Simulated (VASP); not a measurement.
VASP runs on TePb (space group Fm-3m) share one base input (PBE GGA, plane waves, VASP's PBE PAW potentials (set 64)) and change the settings named in each case.

File POSCAR:
```
TePb
1
    0.0000000000     3.2708950000     3.2708950000
    3.2708950000     0.0000000000     3.2708950000
    3.2708950000     3.2708950000     0.0000000000
Te Pb
1 1
Direct
  0.0000000000   0.0000000000   0.0000000000
  0.5000000000   0.5000000000   0.5000000000
```

INCAR:
```
ALGO = Normal
EDIFF = 1E-6
ENCUT = 300
GGA = PE
ISIF = 2
ISMEAR = 0
LASPH = T
LCHARG = F
LMAXMIX = 4
LREAL = F
LWAVE = F
NELM = 100
PREC = Accurate
SIGMA = 0.01
SYSTEM = TePb
```

**KPOINTS**
```
K-points
0
gamma
 9 9 9
0 0 0
```

POTCAR, in this order: Te Pb_d (PBE.64 set). Program: vasp_std.

The input is changed, and against the base run the energy per atom (σ→0) goes up by 0.781 eV/atom; the pressure rises by 6.53 GPa; the band gap falls by 0.31 eV. Which change was made?
A. GGA = PS
B. GGA_COMPAT = .FALSE., LNONCOLLINEAR = .TRUE., LSORBIT = .TRUE., MAGMOM = 0.0 0.0 0.0 0.0 0.0 0.0, program vasp_ncl
C. KPOINTS 2×2×2 Γ-centred mesh

C, KPOINTS 2×2×2 Γ-centred mesh

At this cut-off the stress carries a Pulay error, which pulls relaxed volumes low. Unless said otherwise, spin-orbit coupling is left out, though it shifts the bands of the heavy elements here. Gaps are read on the run's mesh, which can miss a band edge.

The structure comes from a computed database's TePb entry (Fm-3m); how it stands against other phases isn't given here. The cell was not relaxed at this level, and it may have been scaled.
